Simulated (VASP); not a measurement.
## SiNi with PBEsol + U: from relaxation to properties

What structure does SiNi take at this level, and what are its properties? The steps: full relaxation (PBEsol + U), second relaxation, single point with fields (PBEsol + U), bands along the symmetry lines (PBEsol + U), density of states (PBEsol + U), vibrations at Γ (PBEsol + U), volume scan with PBEsol + U, fit for PBEsol + U and a single point (PBEsol + U) with a changed input. The start is a cell from a database of measured crystal structures.

Main program and level: VASP 6.6.1; PBEsol, DFT+U (Ni d 4 eV), spin-polarised from a ferromagnetic start; plane waves and PAW (Si, Ni).

## (1) The starting structure

Before any relaxation, the start is as follows. Symmetry: Pnma, No. 62, orthorhombic system. The conventional cell has a = 5.173 Å, b = 3.338 Å, c = 5.605 Å, α = 90.00°, β = 90.00°, γ = 90.00°. Nearest to Si lie 6 Ni at 2.28 to 2.40 Å. Ni has 6 Si at 2.28 to 2.40 Å nearest. Farther neighbours are not listed.

Structure file:

```xyz
8
Lattice="5.1731 0.0000 0.0000 0.0000 3.3381 0.0000 0.0000 0.0000 5.6049" Properties=species:S:1:pos:R:3 pbc="T T T"
Si    1.6620    2.5036    0.4624
Si    0.9245    0.8345    3.2649
Si    4.2486    2.5036    2.3400
Si    3.5111    0.8345    5.1425
Ni    0.0403    0.8345    1.0510
Ni    2.5463    2.5036    3.8535
Ni    2.6268    0.8345    1.7514
Ni    5.1328    2.5036    4.5539
```

## (2) Full relaxation (PBEsol + U)

The start need not lie at this functional's minimum. ISIF = 3 frees volume, shape and positions, and EDIFFG sets the threshold on forces and stress at which the search stops. PBEsol restores the gradient expansion of exchange and is tuned for the cells of solids. A Hubbard U penalises fractional filling of the localised shell, which semilocal functionals favour.

The input, INCAR:

```
SYSTEM = SiNi
PREC = Accurate
ENCUT = 400
EDIFF = 1E-06
NELM = 100
ISMEAR = 0
SIGMA = 0.05
LREAL = .FALSE.
ALGO = Normal
GGA = PS
NBANDS = 43
ISPIN = 2
MAGMOM = 0 0 0 0 1 1 1 1
LDAU = .TRUE.
LDAUTYPE = 2
LDAUL = -1 2
LDAUU = 0 4
LDAUJ = 0 0
LDAUPRINT = 1
LASPH = .TRUE.
LMAXMIX = 4
LORBIT = 11
LWAVE = .FALSE.
LCHARG = .FALSE.
KPAR = 4
IBRION = 2
NSW = 60
ISIF = 3
EDIFFG = -0.01
```

The input, POSCAR:

```
SiNi
1.0
    5.1731000000      0.0000000000      0.0000000000
    0.0000000000      3.3381000000      0.0000000000
    0.0000000000      0.0000000000      5.6049000000
Si Ni
4 4
Direct
    0.3212800000      0.7500000000      0.0825000000
    0.1787200000      0.2500000000      0.5825000000
    0.8212800000      0.7500000000      0.4175000000
    0.6787200000      0.2500000000      0.9175000000
    0.0077900000      0.2500000000      0.1875200000
    0.4922100000      0.7500000000      0.6875200000
    0.5077900000      0.2500000000      0.3124800000
    0.9922100000      0.7500000000      0.8124800000
```

The input, KPOINTS:

```
Automatic mesh
0
Gamma
5 7 4
0 0 0
```

Potentials, in the order of the species: Si and Ni (PBE family, release 64).

Command:

```bash
mpirun -np 4 vasp_std
```

Log:

```text
[banner, memory and clock lines left out]
running    4 mpi-ranks, on    1 nodes
 distrk:  each k-point on    1 cores,    4 groups
 distr:  one band on    1 cores,    1 groups

 POSCAR found type information on POSCAR SiNi
 POSCAR found :  2 types and       8 ions
|                                                                             |
|               ----> ADVICE to this user running VASP <----                  |
|                                                                             |
|     You enforced a specific xc type in the INCAR file but a different       |
|     [... a line on the potential file left out ...]
|     I HOPE YOU KNOW WHAT YOU ARE DOING!                                     |
|                                                                             |

 LDA part: xc-table for (Slater+PW92), standard interpolation
 POSCAR, INCAR and KPOINTS ok, starting setup
 FFT: planning ... GRIDC
 FFT: planning ... GRID_SOFT
 FFT: planning ... GRID
 WAVECAR not read
 entering main loop
       N       E                     dE             d eps       ncg     rms          rms(c)
DAV:   1     0.336254949810E+03    0.33625E+03   -0.20035E+04  6192   0.126E+03
DAV:   2    -0.151191173275E+02   -0.35137E+03   -0.33064E+03  6211   0.295E+02
DAV:   3    -0.452319864103E+02   -0.30113E+02   -0.29033E+02  6950   0.105E+02
DAV:   4    -0.460051433994E+02   -0.77316E+00   -0.76967E+00  7369   0.161E+01
DAV:   5    -0.460249698307E+02   -0.19826E-01   -0.19820E-01  7417   0.239E+00    0.253E+01
DAV:   6    -0.511288075710E+02   -0.51038E+01   -0.57021E+01  7098   0.117E+02    0.255E+01
DAV:   7    -0.425602497032E+02    0.85686E+01   -0.23804E+01  7204   0.768E+01    0.515E+00
DAV:   8    -0.426640061912E+02   -0.10376E+00   -0.19035E+00  8169   0.943E+00    0.338E+00
DAV:   9    -0.425998219338E+02    0.64184E-01   -0.24357E-01  7404   0.579E+00    0.109E+00
DAV:  10    -0.426036805540E+02   -0.38586E-02   -0.19855E-02  8488   0.154E+00    0.504E-01
DAV:  11    -0.426040675922E+02   -0.38704E-03   -0.37891E-03  8573   0.480E-01    0.240E-01
DAV:  12    -0.426043679585E+02   -0.30037E-03   -0.16112E-03  7525   0.535E-01    0.136E-01
DAV:  13    -0.426045104492E+02   -0.14249E-03   -0.35093E-04  7206   0.250E-01    0.351E-02
DAV:  14    -0.426045144871E+02   -0.40379E-05   -0.62842E-05  7292   0.717E-02    0.169E-02
DAV:  15    -0.426045149546E+02   -0.46750E-06   -0.40309E-06  5734   0.162E-02
   1 F= -.42604515E+02 E0= -.42604419E+02  d E =-.426045E+02  mag=    -0.0003
 curvature:   0.00 expect dE= 0.000E+00 dE for cont linesearch  0.000E+00
 trial: gam= 0.00000 g(F)=  0.821E-02 g(S)=  0.755E+00 ort = 0.000E+00 (trialstep = 0.100E+01)
 search vector abs. value=  0.763E+00
 bond charge predicted
       N       E                     dE             d eps       ncg     rms          rms(c)
DAV:   1    -0.565141412346E+02   -0.13910E+02   -0.11619E+02  7038   0.129E+02    0.380E+01
DAV:   2    -0.623952471040E+02   -0.58811E+01   -0.13629E+02  7086   0.193E+02    0.345E+01
DAV:   3    -0.426002785894E+02    0.19795E+02   -0.53574E+01  7160   0.114E+02    0.787E+00
DAV:   4    -0.427472173171E+02   -0.14694E+00   -0.44476E+00  7213   0.112E+01    0.537E+00
DAV:   5    -0.426207995533E+02    0.12642E+00   -0.24933E-01  7849   0.676E+00    0.304E+00
DAV:   6    -0.425989539908E+02    0.21846E-01   -0.10328E-01  7296   0.282E+00    0.376E-01
DAV:   7    -0.425995583627E+02   -0.60437E-03   -0.82059E-03  8003   0.931E-01    0.340E-01
DAV:   8    -0.425992597938E+02    0.29857E-03   -0.14598E-03  7770   0.490E-01    0.388E-02
DAV:   9    -0.425992699975E+02   -0.10204E-04   -0.23113E-04  7207   0.832E-02    0.210E-02
DAV:  10    -0.425992686701E+02    0.13274E-05   -0.10174E-05  7335   0.196E-02    0.142E-02
DAV:  11    -0.425992684791E+02    0.19101E-06   -0.15778E-06  3858   0.134E-02
   2 F= -.42599268E+02 E0= -.42599263E+02  d E =0.524648E-02  mag=     0.0000
[... from here on, the cycles between the ionic steps are left out ...]
   3 F= -.42808204E+02 E0= -.42808191E+02  d E =-.203689E+00  mag=    -0.0000
   4 F= -.42808209E+02 E0= -.42808195E+02  d E =-.203694E+00  mag=     0.0000
   5 F= -.42813297E+02 E0= -.42813288E+02  d E =-.508805E-02  mag=    -0.0000
   6 F= -.42815363E+02 E0= -.42815349E+02  d E =-.715410E-02  mag=    -0.0000
   7 F= -.42817285E+02 E0= -.42817269E+02  d E =-.192220E-02  mag=     0.0000
   8 F= -.42817470E+02 E0= -.42817453E+02  d E =-.210760E-02  mag=    -0.0000
   9 F= -.42818101E+02 E0= -.42818074E+02  d E =-.630954E-03  mag=    -0.0000
  10 F= -.42818163E+02 E0= -.42818139E+02  d E =-.692716E-03  mag=     0.0000
  11 F= -.42818160E+02 E0= -.42818137E+02  d E =-.690040E-03  mag=     0.0000
  12 F= -.42818163E+02 E0= -.42818140E+02  d E =-.692960E-03  mag=    -0.0000
  13 F= -.42818164E+02 E0= -.42818140E+02  d E =-.693298E-03  mag=     0.0000
  14 F= -.42818447E+02 E0= -.42818413E+02  d E =-.283318E-03  mag=    -0.0000
  15 F= -.42818480E+02 E0= -.42818432E+02  d E =-.316654E-03  mag=    -0.0000
  16 F= -.42818486E+02 E0= -.42818442E+02  d E =-.322410E-03  mag=    -0.0000
  17 F= -.42818509E+02 E0= -.42818468E+02  d E =-.232008E-04  mag=    -0.0000
 trial-energy change:   -0.000023  1 .order   -0.000027   -0.000104    0.000050
 step:   0.8097(harm=  0.8557)  dis= 0.00063  next Energy=   -42.818518 (dE=-0.323E-04)
 bond charge predicted
       N       E                     dE             d eps       ncg     rms          rms(c)
DAV:   1    -0.428185512296E+02   -0.41524E-04   -0.10893E-03  7640   0.247E-01    0.566E-02
DAV:   2    -0.428185720273E+02   -0.20798E-04   -0.43909E-04  7196   0.319E-01    0.576E-02
DAV:   3    -0.428185177823E+02    0.54245E-04   -0.15331E-04  7102   0.201E-01    0.118E-02
DAV:   4    -0.428185164132E+02    0.13690E-05   -0.75724E-06  6780   0.186E-02    0.308E-03
DAV:   5    -0.428185163117E+02    0.10153E-06   -0.58812E-07  3288   0.975E-03
  18 F= -.42818516E+02 E0= -.42818474E+02  d E =-.303922E-04  mag=     0.0000
 curvature:  -0.47 expect dE=-0.152E-04 dE for cont linesearch -0.585E-06
 trial: gam= 0.25823 g(F)=  0.562E-05 g(S)=  0.269E-04 ort = 0.107E-04 (trialstep = 0.117E+01)
 search vector abs. value=  0.441E-04
 reached required accuracy - stopping structural energy minimisation
```

It took 5.8 min on 4 MPI ranks of AMD EPYC 9R45, shared host; peak memory 1.1 GiB.

Lines that name or quote the potential files are left out of all logs, and their timing lines are given in words.

[end of part 1 of 10]

[Lines on the potential files, build, host, timing and source positions are cut from VASP's logs without a mark.]

[Logs are printed without paths, hosts, clocks, repeated set-up lines and the standing remarks that a program may print on its own settings, such as how far it seeks lower states.]

[Hosts, paths, dates, database ids (printed as entryN), source tags and the programs' standing remarks are cut or masked in the printed files.]

[A measured line is paired with the nearest computed mode of its activity, which favours agreement.]

[In band tables of VASP the shares of atoms and orbitals are scaled to a sum of 1 inside the atoms' spheres.]
